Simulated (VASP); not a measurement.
Output of a VASP run:

### OSZICAR
```
       N       E                     dE             d eps       ncg     rms          rms(c)
DAV:   1     0.632715963551E+02    0.63272E+02   -0.72412E+03  1670   0.151E+03
DAV:   2    -0.473775566373E+01   -0.68009E+02   -0.65781E+02  1823   0.256E+02
DAV:   3    -0.923006012105E+01   -0.44923E+01   -0.44725E+01  1998   0.625E+01
DAV:   4    -0.930420718293E+01   -0.74147E-01   -0.74112E-01  2056   0.867E+00
DAV:   5    -0.930597302941E+01   -0.17658E-02   -0.17658E-02  2067   0.104E+00    0.436E+00
DAV:   6    -0.904911315889E+01    0.25686E+00   -0.48724E-01  2388   0.128E+01    0.288E+00
DAV:   7    -0.902118302218E+01    0.27930E-01   -0.12585E-01  2104   0.262E+00    0.118E+00
DAV:   8    -0.902149712554E+01   -0.31410E-03   -0.15640E-02  1953   0.183E+00    0.172E-01
DAV:   9    -0.902189293531E+01   -0.39581E-03   -0.15858E-03  2176   0.689E-01    0.847E-02
DAV:  10    -0.902196498926E+01   -0.72054E-04   -0.13537E-04  2246   0.126E-01    0.388E-02
DAV:  11    -0.902204406424E+01   -0.79075E-04   -0.11553E-04  1903   0.105E-01    0.604E-03
DAV:  12    -0.902204336774E+01    0.69650E-06   -0.44574E-06  1958   0.320E-02
   1 F= -.90220434E+01 E0= -.90220434E+01  d E =-.121241E-19
```

File OUTCAR:
```
------------------------ aborting loop because EDIFF is reached ----------------------------------------
  FORCE on cell =-STRESS in cart. coord.  units (eV):
  Direction    XX          YY          ZZ          XY          YZ          ZX
  --------------------------------------------------------------------------------------
  Total        0.7034725      0.6142137      0.7138204     -0.0651972     -0.2328789      0.7293365
  in kB       27.8253718     24.2948009     28.2346762     -2.5788322     -9.2113656     28.8484052
  external PRESSURE =      26.7849496 kB  Pullay stress =       0.0000000 kB
  volume of cell :       40.51
      direct lattice vectors                 reciprocal lattice vectors
     0.000000000  2.725810000  2.725810000    -0.183431714  0.183431714  0.183431714
     2.725810000  0.000000000  2.725810000     0.183431714 -0.183431714  0.183431714
     2.725810000  2.725810000  0.000000000     0.183431714  0.183431714 -0.183431714
  FREE ENERGIE OF THE ION-ELECTRON SYSTEM (eV)
  ---------------------------------------------------
  free  energy   TOTEN  =        -9.0220433677 eV

  energy  without entropy=       -9.0220433677  energy(sigma->0) =       -9.02204337
```
(Selected blocks of OUTCAR.)

POSCAR:
```
GaP
1
    0.0000000000     2.7258100000     2.7258100000
    2.7258100000     0.0000000000     2.7258100000
    2.7258100000     2.7258100000     0.0000000000
Ga P
1 1
Direct
  0.0115440000  -0.0115220000   0.0059920000
  0.2384560000   0.2615220000   0.2440080000
```

### Question
Reconstruct the remaining input files.

### Answer
One answer among several that fit: the input of the run itself, PBE GGA, plane waves, VASP's PBE PAW potentials (set 64).

KPOINTS:
```
Automatic mesh
0
Gamma
5 5 5
0 0 0
```

INCAR:
```
! general
SYSTEM   =  GaP
PREC     =  Accurate
ENCUT    =  300
LREAL    =  .False.
LASPH    =  .True.

! electronic loop
EDIFF    =  1E-6
NELM     =  100
ALGO     =  Normal
LMAXMIX  =  4

! smearing
ISMEAR   =  0
SIGMA    =  0.01

! functional
GGA      =  PE

! ions
ISIF     =  2

! output
LWAVE    =  .False.
LCHARG   =  .False.
```

POTCAR, in this order: Ga_d P (PBE.64 set). Program: vasp_std.

At this cut-off the stress carries a Pulay error, which pulls relaxed volumes low.

The structure comes from a computed database's GaP entry; how it stands against other phases isn't given here. The cell was not relaxed at this level, atoms are displaced from their ideal sites.
